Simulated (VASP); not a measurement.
Here is a VASP 6.6.1 calculation.

INCAR

```
PREC = Accurate
ENCUT = 520
EDIFF = 1E-7
ISMEAR = -1
SIGMA = 0.1
LREAL = F
LASPH = T
NELM = 100
ALGO = Fast
ISIF = 2
LWAVE = F
LCHARG = F
GGA = PE
NBANDS = 61
```

File KPOINTS:

```
Automatic mesh
0
Gamma
  5 5 3
  0 0.5 0
```

Contents of POSCAR:

```
Ru3C2O8
1.0
    1.6322620000     -4.2893840000     -0.0406270000
    1.7034410000     -1.8280690000     -3.9469720000
    4.7963710000      4.3821330000     -0.0165510000
Ru O C
3 8 2
Direct
    0.4210460000      0.8131350000      0.6398150000
    0.5183420000      0.2195980000      0.3723820000
    0.0386800000      0.9670520000      0.0133340000
    0.6612050000      0.6708730000      0.0035160000
    0.3594660000      0.3307920000      0.9786180000
    0.0922530000      0.2119380000      0.3355440000
    0.0345730000      0.7194610000      0.3224250000
    0.6128430000      0.7007730000      0.3176890000
    0.9936830000      0.7592580000      0.6914780000
    0.3983720000      0.3417450000      0.6952060000
    0.9888170000      0.2814990000      0.7104020000
    0.8467100000      0.6124360000      0.2690910000
    0.1184370000      0.4427130000      0.7195690000
```

Potentials or basis: VASP PAW PBE potentials, release 64 (Ru_pv, O, C).

Run with:

```sh
$ cat potpaw_PBE.64/Ru_pv/POTCAR potpaw_PBE.64/O/POTCAR potpaw_PBE.64/C/POTCAR > POTCAR
$ mpirun -np 1 vasp_std > vasp.out
```

Estimate the pressure.

60.0 GPa.

What does it give for the largest force?

18.366 eV/Å.

Forces on the atoms (eV/Å):
```
Ru    2.174   1.442  -0.327
Ru   -0.543  -0.804  -1.013
Ru   -0.430   0.381  -0.645
O    -1.990  -0.851  -0.372
O     7.377   2.692   1.351
O    -1.907  -0.685   1.174
O     7.099 -11.333  -4.215
O    -0.607  17.684  -4.922
O    -0.191   3.083  -8.483
O    -0.932 -13.144   6.977
O    -8.613   9.333   5.342
C    -9.833  -6.902   8.515
C     8.396  -0.895  -3.381
```

Caveat: the pressure on the cell as given is tens of GPa; the standard files for N, O and F lose accuracy on very short bonds; forces of over 1 eV/Å show positions far from the minimum, so gaps and moduli don't describe the material at rest.

Cost: the PBE single point behind this (13 atoms in its input) took 5.4 min of wall time on one MPI rank of Intel Xeon Platinum 8259CL (Skylake/Cascade Lake). The host was shared with other jobs.
